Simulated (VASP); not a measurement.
The cell holds one Sr (fcc) (111) slab, with vacuum along c, ions free to move until forces fall under 0.03 eV/Å, no reconstruction beyond this cell, dipole correction on.

Here is the system:

```yaml
crystal:
  lattice:
    - [4.18013, 0.00000, 0.00000]
    - [-2.09007, 3.62010, 0.00000]
    - [0.00000, 0.00000, 24.82371]
  atoms:
    - { symbol: Sr, position: [0.33333, 0.66667, 0.36336] }
    - { symbol: Sr, position: [0.00000, 0.00000, 0.50000] }
    - { symbol: Sr, position: [0.66667, 0.33333, 0.63664] }
```

All values below come from PBEsol GGA, VASP's PBE PAW potentials (set 64) (plane waves; VASP 6.6.1). Settings: 400 eV cut-off, 8×8×1 Γ-centred mesh, first-order Methfessel-Paxton smearing of 0.10 eV, potentials Sr_sv.

```yaml
surface_energy: 0.39 J/m² (rough; three-layer slab, not converged with thickness)
work_function: 2.66 eV
band gap (on the k-mesh): none (metal, semimetal or under 0.01 eV)
```

The cell is a thin slab with vacuum, built from Sr (fcc): (111) face.
